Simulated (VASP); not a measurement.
```
CELL_PARAMETERS angstrom
      0.00000     3.05356     3.05356
      3.05356     0.00000     3.05356
      3.05356     3.05356     0.00000
ATOMIC_POSITIONS crystal
  In 0.75188 0.75550 0.74800
  As 0.99812 0.99450 0.00200
```

Level of theory: PBE GGA, VASP's PBE PAW potentials (set 64) (plane waves; VASP 6.6.1). Numerical set-up: 300 eV cut-off, 6×6×6 Γ-centred mesh, Gaussian smearing of 0.10 eV, potentials In_d As.

At this cut-off the stress carries a Pulay error, which pulls relaxed volumes low.

Task: Give the stress tensor in GPa (positive for a compressed cell).

Result: 
```
2.02  1.00  0.03
1.00  2.03  0.48
0.03  0.48  1.99
```
The pressure is its mean diagonal, 2.01 GPa.

The structure comes from a computed database's InAs entry; how it stands against other phases isn't given here. The cell was not relaxed at this level, atoms are displaced from their ideal sites.
